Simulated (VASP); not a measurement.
## ZnGaPO with SCAN + D3(BJ): from relaxation to properties

What structure does ZnGaPO take at this level, and what are its properties? The steps: rough relaxation of the start cell, relaxing cell and atoms (SCAN + D3(BJ)), single point with fields (SCAN + D3(BJ)), band structure (SCAN + D3(BJ)), density of states (SCAN + D3(BJ)), electric field gradients (SCAN + D3(BJ)) and vibrations at Γ (SCAN + D3(BJ)). The cell is invented: it takes the structure of a Materials Project entry for ZnGaPS (space group 160 there), with some of its atoms replaced by other elements, volume scaled by an estimate. It may not be a known or stable phase. The atoms of the start are displaced at random from the sites of a R3m cell.

Calculated with VASP 6.6.1; SCAN with D3(BJ); plane waves and PAW (Ga_d, Zn, P, O); invented cell.

## (1) Set-up

Before any relaxation, the start is as follows. It takes space group P1 (No. 1, triclinic). Conventional cell: a = 3.548 Å, b = 3.548 Å, c = 6.149 Å, α = 73.23°, β = 73.23°, γ = 60.00°. Nearest to Ga lie 3 P at 2.16 to 2.17 Å and 1 O at 2.18 Å. Nearest to Zn lie 1 P at 2.15 Å and 3 O at 2.19 to 2.20 Å. Nearest to P lie 1 Zn at 2.15 Å and 3 Ga at 2.16 to 2.17 Å. Nearest to O lie 1 Ga at 2.18 Å and 3 Zn at 2.19 to 2.20 Å. It derives from ZnGaPS. It takes the structure of a Materials Project entry for ZnGaPS (space group 160 there), with some of its atoms replaced by other elements, volume scaled by an estimate. Farther neighbours and most contacts between anions are not listed.

## (2) Rough relaxation of the start cell

The start is only an estimate, so a cheap relaxation brings it near a minimum before any careful run. SCAN adds the kinetic-energy density; it is numerically more delicate than r2SCAN. A dispersion term adds the long-range attraction that semilocal functionals lack. D3 with Becke-Johnson damping keeps a finite attraction at short range.

INCAR

```
SYSTEM = ZnGaPO
PREC = Normal
ENCUT = 520
EDIFF = 1E-05
NELM = 60
ISMEAR = -1
SIGMA = 0.05
LREAL = .FALSE.
ALGO = Normal
METAGGA = SCAN
IVDW = 12
LASPH = .TRUE.
NBANDS = 24
LORBIT = 11
LWAVE = .FALSE.
LCHARG = .FALSE.
KPAR = 2
IBRION = 2
NSW = 40
ISIF = 3
EDIFFG = -0.04
```

POSCAR

```
ZnGaPO
1.0
    1.7738720000      1.0241450000      5.7978380000
   -1.7738720000      1.0241450000      5.7978380000
    0.0000000000     -2.0482910000      5.7978380000
Ga Zn P O
1 1 1 1
Direct
    0.4989660000      0.5045610000      0.4989610000
    0.9986360000      0.9995800000      0.9943700000
    0.8720630000      0.8754960000      0.8734280000
    0.3741880000      0.3793930000      0.3737330000
```

KPOINTS

```
Automatic mesh
0
Gamma
5 5 5
0 0 0
```

The projector-augmented-wave data sets are Ga_d, Zn, P and O (PBE family, release 64).

On the command line:

```console
$ mpirun -np 2 vasp_std
```

Log:

```text
[banner, memory and clock lines left out]
running    2 mpi-ranks, on    1 nodes
 distrk:  each k-point on    1 cores,    2 groups
 distr:  one band on    1 cores,    1 groups

 POSCAR found type information on POSCAR GaZnP O
 POSCAR found :  4 types and       4 ions
|                                                                             |
|               ----> ADVICE to this user running VASP <----                  |
|                                                                             |
|     You enforced a specific xc type in the INCAR file but a different       |
|     [... a line on the potential file left out ...]
|     I HOPE YOU KNOW WHAT YOU ARE DOING!                                     |
|                                                                             |

 LDA part: xc-table for (None), standard interpolation
 POSCAR, INCAR and KPOINTS ok, starting setup
 FFT: planning ... GRIDC
 FFT: planning ... GRID_SOFT
 FFT: planning ... GRID
 WAVECAR not read
 entering main loop
       N       E                     dE             d eps       ncg     rms          rms(c)
DAV:   1     0.239528805927E+03    0.23953E+03   -0.18444E+04  3040   0.231E+03
DAV:   2    -0.236978582696E+02   -0.26323E+03   -0.25245E+03  3328   0.477E+02
DAV:   3    -0.560722813912E+02   -0.32374E+02   -0.32066E+02  3616   0.143E+02
DAV:   4    -0.569364502633E+02   -0.86417E+00   -0.86336E+00  3656   0.262E+01
DAV:   5    -0.569514086452E+02   -0.14958E-01   -0.14957E-01  3672   0.298E+00    0.994E+00
DAV:   6    -0.489562447265E+02    0.79952E+01   -0.56438E+00  4352   0.710E+01    0.664E+00
DAV:   7    -0.491617130037E+02   -0.20547E+00   -0.24982E+00  3064   0.140E+01    0.430E+00
DAV:   8    -0.492155296962E+02   -0.53817E-01   -0.46387E-01  4728   0.659E+00    0.194E+00
DAV:   9    -0.492057898006E+02    0.97399E-02   -0.17906E-01  4000   0.359E+00    0.482E-01
DAV:  10    -0.492049733781E+02    0.81642E-03   -0.24422E-02  3200   0.154E+00    0.312E-01
DAV:  11    -0.492038840118E+02    0.10894E-02   -0.88115E-03  3856   0.838E-01    0.834E-02
DAV:  12    -0.492039049866E+02   -0.20975E-04   -0.82269E-04  3088   0.212E-01    0.598E-02
DAV:  13    -0.492040437661E+02   -0.13878E-03   -0.11758E-04  3976   0.952E-02    0.285E-02
DAV:  14    -0.492040288946E+02    0.14872E-04   -0.46057E-05  3768   0.811E-02    0.123E-02
DAV:  15    -0.492040286344E+02    0.26018E-06   -0.44885E-06  1576   0.168E-02
   1 F= -.49554139E+02 E0= -.49554130E+02  d E =-.495541E+02
 curvature:   0.00 expect dE= 0.000E+00 dE for cont linesearch  0.000E+00
 trial: gam= 0.00000 g(F)=  0.913E+00 g(S)=  0.212E+00 ort = 0.000E+00 (trialstep = 0.100E+01)
 search vector abs. value=  0.113E+01
 bond charge predicted
       N       E                     dE             d eps       ncg     rms          rms(c)
DAV:   1    -0.499860011195E+02   -0.78197E+00   -0.29298E+02  3112   0.211E+02    0.962E+00
DAV:   2    -0.500871308748E+02   -0.10113E+00   -0.17768E+01  3680   0.581E+01    0.410E+00
DAV:   3    -0.499198176960E+02    0.16731E+00   -0.85393E-01  4136   0.842E+00    0.225E+00
DAV:   4    -0.498255810767E+02    0.94237E-01   -0.85893E-02  4512   0.414E+00    0.444E-01
DAV:   5    -0.498254870493E+02    0.94027E-04   -0.29178E-02  3280   0.169E+00    0.140E-01
DAV:   6    -0.498256252361E+02   -0.13819E-03   -0.21401E-03  3968   0.421E-01    0.850E-02
DAV:   7    -0.498257963693E+02   -0.17113E-03   -0.59888E-04  4040   0.222E-01    0.426E-02
DAV:   8    -0.498258361845E+02   -0.39815E-04   -0.12785E-04  4296   0.101E-01    0.188E-02
DAV:   9    -0.498258624909E+02   -0.26306E-04   -0.23514E-05  2760   0.394E-02    0.125E-02
DAV:  10    -0.498258833593E+02   -0.20868E-04   -0.52550E-06  1576   0.248E-02    0.173E-03
DAV:  11    -0.498258890873E+02   -0.57280E-05   -0.31315E-06  1568   0.145E-02
   2 F= -.50154736E+02 E0= -.50153549E+02  d E =-.600597E+00
[...]
3 F= -.50159946E+02 E0= -.50158773E+02  d E =-.605807E+00
[...]
4 F= -.50195217E+02 E0= -.50194054E+02  d E =-.352716E-01
[...]
5 F= -.50223385E+02 E0= -.50222217E+02  d E =-.634395E-01
[...]
6 F= -.50235716E+02 E0= -.50234531E+02  d E =-.123304E-01
[...]
7 F= -.50236181E+02 E0= -.50234999E+02  d E =-.127957E-01
[...]
8 F= -.50236158E+02 E0= -.50234976E+02  d E =-.127732E-01
 curvature:  -0.40 expect dE=-0.141E-02 dE for cont linesearch -0.321E-06
 trial: gam= 0.11485 g(F)=  0.337E-02 g(S)=  0.111E-03 ort = 0.162E-03 (trialstep = 0.903E+00)
 search vector abs. value=  0.396E-02
 bond charge predicted
       N       E                     dE             d eps       ncg     rms          rms(c)
DAV:   1    -0.498921530278E+02   -0.93365E-03   -0.44313E-01  3032   0.478E+00    0.185E-01
DAV:   2    -0.498927527814E+02   -0.59975E-03   -0.16540E-02  3856   0.107E+00    0.978E-02
DAV:   3    -0.498926647191E+02    0.88062E-04   -0.59706E-04  3304   0.235E-01    0.607E-02
DAV:   4    -0.498925748596E+02    0.89860E-04   -0.15050E-04  3952   0.133E-01    0.186E-02
DAV:   5    -0.498925533318E+02    0.21528E-04   -0.51497E-05  3080   0.712E-02    0.600E-03
DAV:   6    -0.498925480094E+02    0.53224E-05   -0.31366E-06  1560   0.241E-02
   9 F= -.50237833E+02 E0= -.50236647E+02  d E =-.167448E-02
 trial-energy change:   -0.001674  1 .order   -0.001791   -0.003165   -0.000417
 step:   1.1023(harm=  1.0405)  dis= 0.01045  next Energy=   -50.237878 (dE=-0.172E-02)
 reached required accuracy - stopping structural energy minimisation
```

Wall time 11 min (2 MPI ranks of Intel Xeon Platinum 8488C (Sapphire Rapids), shared host); peak memory 0.61 GiB.

The logs omit lines about the potential files and the build; timing stands in the text.

Parts of OUTCAR (step 2):

```text
ion  position               nearest neighbor table
   1  0.499  0.505  0.499-   3 2.16   3 2.16   3 2.17   4 2.18
   2  0.999  1.000  0.994-   3 2.15   4 2.19   4 2.19   4 2.20
   3  0.872  0.875  0.873-   2 2.15   1 2.16   1 2.16   1 2.17
   4  0.374  0.379  0.374-   1 2.18   2 2.19   2 2.19   2 2.20

  LATTYP: Found a trigonal (rhomboedric) cell.
 ALAT       =     6.1490178344
 COS(alpha) =     0.8335579533

 Subroutine GETGRP returns: Found  1 space group operations
 (whereof  1 operations were pure point group operations)

The static configuration has the point symmetry C_1 .

 Found     63 irreducible k-points:

   k-points           NKPTS =     63   k-points in BZ     NKDIM =     63   number of bands    NBANDS=     24

   dimension x,y,z NGX =    36 NGY =   36 NGZ =   36
   dimension x,y,z NGXF=    72 NGYF=   72 NGZF=   72

   ENCUT  =  520.0 eV  38.22 Ry    6.18 a.u.  11.43 11.43 11.43*2*pi/ulx,y,z

   NELECT =      36.0000    total number of electrons

 k-points in reciprocal lattice and weights: Automatic mesh
   0.00000000  0.00000000  0.00000000       0.008
   0.20000000  0.00000000  0.00000000       0.016
   0.00000000  0.20000000  0.00000000       0.016
   0.00000000  0.00000000  0.20000000       0.016
   0.40000000  0.00000000  0.00000000       0.016
   0.00000000  0.40000000  0.00000000       0.016
   0.00000000  0.00000000  0.40000000       0.016
   0.20000000  0.20000000  0.00000000       0.016
  -0.20000000 -0.00000000 -0.20000000       0.016
[...]
0.40000000 -0.40000000  0.40000000       0.016
   0.40000000  0.40000000 -0.40000000       0.016

 Edisp (eV)   -0.34495

 average (electrostatic) potential at core
       1 -70.8280       2 -40.8371       3 -86.8667       4 -75.8398

 E-fermi :   4.0095

 k-point     1 :       0.0000    0.0000    0.0000
  band No.  band energies     occupation
    ...
     15       0.7333      2.00000
     16       2.1666      2.00000
     17       3.4076      1.99999
     18       3.9451      1.56701
     19       3.9514      1.52319
     20       7.9325      0.00000
     21       9.3133      0.00000
     22       9.3187      0.00000
     23      11.9538      0.00000
     24      12.0283      0.00000

 k-point     2 :       0.2000    0.0000    0.0000
  band No.  band energies     occupation
    ...
     14      -0.2985      2.00000
     15       0.4673      2.00000
     16       1.2881      2.00000
     17       1.8481      2.00000
     18       3.1236      2.00000
     19       4.8658      0.00000
     20       8.0296      0.00000
     21       9.4717      0.00000
     22      10.7061      0.00000
     23      11.0057      0.00000
    ...

 k-point     3 :       0.0000    0.2000    0.0000
  band No.  band energies     occupation
    ...
     14      -0.3107      2.00000
     15       0.4728      2.00000
     16       1.2911      2.00000
     17       1.8479      2.00000
     18       3.1168      2.00000
     19       4.8690      0.00000
     20       8.0215      0.00000
     21       9.4856      0.00000
     22      10.7025      0.00000
     23      11.0144      0.00000
    ...

 Edisp (eV)   -0.34528

  Total       0.04369     0.03495     0.01507    -0.00586    -0.02264     0.00805
  in kB       1.09122     0.87294     0.37640    -0.14625    -0.56553     0.20102
  external pressure =        0.78 kB  Pullay stress =        0.00 kB

  energy-cutoff  :      520.00
  volume of cell :       64.15
      direct lattice vectors                 reciprocal lattice vectors
     1.806648624  1.041077164  5.684029877     0.276955047  0.159854445  0.058623677
    -1.803183310  1.039949849  5.683029914    -0.277087464  0.160043741  0.058757925
     0.000664734 -2.085840226  5.684507427     0.000083663 -0.319843158  0.058555332

 POSITION                                       TOTAL-FORCE (eV/Angst)
 -----------------------------------------------------------------------------------
     -0.00643      0.00144      8.34143         0.001909     -0.011923     -0.017039
     -0.00100      0.00791      0.14163        -0.011916      0.028299      0.006707
     -0.00503      0.00015     14.88847         0.001820     -0.006931      0.024646
     -0.00771      0.00491      6.43103         0.008188     -0.009445     -0.014314
 -----------------------------------------------------------------------------------
    total drift:                               -0.008292      0.037619     -0.093929

  FREE ENERGIE OF THE ION-ELECTRON SYSTEM (eV)
  ---------------------------------------------------
  free  energy   TOTEN  =       -50.2378328456 eV

  energy  without entropy=      -50.2354611394  energy(sigma->0) =      -50.23664699

 reached required accuracy - stopping structural energy minimisation

 total charge
# of ion       s       p       d       tot
------------------------------------------
    1        0.831   0.944  10.100  11.875
    2        0.460   0.357   9.831  10.648
    3        1.006   1.624   0.000   2.630
    4        1.570   3.404   0.000   4.974
--------------------------------------------------
tot          3.868   6.328  19.931  30.127

[... 3 further parts left out ...]
```

CONTCAR:

```
ZnGaPO
   1.00000000000000
     1.8066486236351547    1.0410771643037033    5.6840298765934953
    -1.8031833101273234    1.0399498492466863    5.6830299144699055
     0.0006647335988244   -2.0858402255735555    5.6845074267544575
  Ga              Zn              P               O
     1     1     1     1
Direct
     0.4874547220278941    0.4921362228768367    0.4879751556894963
     0.0092911374291942    0.0098645802363268    0.0057633932511166
     0.8714484123004256    0.8762318236613870    0.8717526194976435
     0.3756587282424804    0.3807973732254522    0.3750008315617468
```

The k-mesh is coarse for a metal. This relaxation is a rough one on cheap settings, only to bring the start near its minimum. The PAW data sets were made with PBE, which is usual practice but a small mismatch for other functionals. The electron count would fill whole bands, but the bands touch or overlap. That can be a semimetal, a small gap that the functional closes or, with several bands partly filled, an ordinary metal.

The steps of the relaxation:

| step | energy less that of the first step (eV) | largest force (eV/Å) | pressure (GPa) | volume (Å³) |
| --- | --- | --- | --- | --- |
| 1 | 0.0000 | 3.2742 | 4.50 | 63.20 |
| 2 | -0.6006 | 0.7577 | -4.37 | 67.31 |
| 3 | -0.6058 | 0.5284 | -4.94 | 67.70 |
| 4 | -0.6411 | 1.1481 | 2.66 | 63.28 |
| 5 | -0.6692 | 0.4810 | -0.55 | 64.94 |
| 6 | -0.6816 | 0.2531 | 0.30 | 64.02 |
| 7 | -0.6820 | 0.2085 | 0.11 | 64.17 |
| 8 | -0.6820 | 0.1996 | 0.05 | 64.21 |
| 9 | -0.6837 | 0.0314 | 0.08 | 64.15 |

| cell as run | before | after | change |
| --- | --- | --- | --- |
| a (Å) | 6.149 | 6.054 | -1.5 % |
| b (Å) | 6.149 | 6.052 | -1.6 % |
| c (Å) | 6.149 | 6.055 | -1.5 % |
| α (°) | 33.53 | 34.68 | +3.4 % |
| β (°) | 33.53 | 34.70 | +3.5 % |
| γ (°) | 33.53 | 34.70 | +3.5 % |
| volume (Å³/atom) | 15.80 | 16.04 | +1.5 % |

The atoms that moved most (Å, as changes of fractional coordinates times the final cell):

| atom | dx | dy | dz | length |
| --- | --- | --- | --- | --- |
| Ga1 | 0.002 | -0.002 | -0.198 | 0.199 |
| Zn2 | 0.001 | -0.002 | 0.184 | 0.184 |
| O4 | 0.000 | 0.000 | 0.024 | 0.024 |
| P3 | -0.002 | 0.004 | -0.009 | 0.010 |

Final coordinates:

```
Ga Zn P O
1.0
     1.80665    1.04108    5.68403
    -1.80318    1.03995    5.68303
     0.00066   -2.08584    5.68451
Ga Zn P O
1 1 1 1
Direct
  0.48745 0.49214 0.48798
  0.00929 0.00986 0.00576
  0.87145 0.87623 0.87175
  0.37566 0.38080 0.37500
```

This step gave:

| Quantity | Value |
| --- | --- |
| electrons | 36 |
| bands | 24 |
| irreducible k-points | 63 |
| symmetry operations | 1 |
| free energy (TOTEN) | -50.2378 eV |
| energy at zero smearing | -50.2366 eV |
| Fermi energy | 4.010 eV |
| pressure | 0.07802 GPa |
| metallic, judged on the points sampled | yes |
| SCF cycles over all ionic steps | 78 |

It ends with a largest force of 0.031 eV/Å and a pressure of 0.08 GPa.

(Continued in part 2 of 4.)

[Lines on the potential files, build, host, timing and source positions are cut from VASP's logs without a mark.]

[Logs are printed without paths, hosts, clocks, repeated set-up lines and the standing remarks that a program may print on its own settings, such as how far it seeks lower states.]

[Hosts, paths, dates, database ids (printed as entryN), source tags and the programs' standing remarks are cut or masked in the printed files.]

[A measured line is paired with the nearest computed mode of its activity, which favours agreement.]

[In band tables of VASP the shares of atoms and orbitals are scaled to a sum of 1 inside the atoms' spheres.]
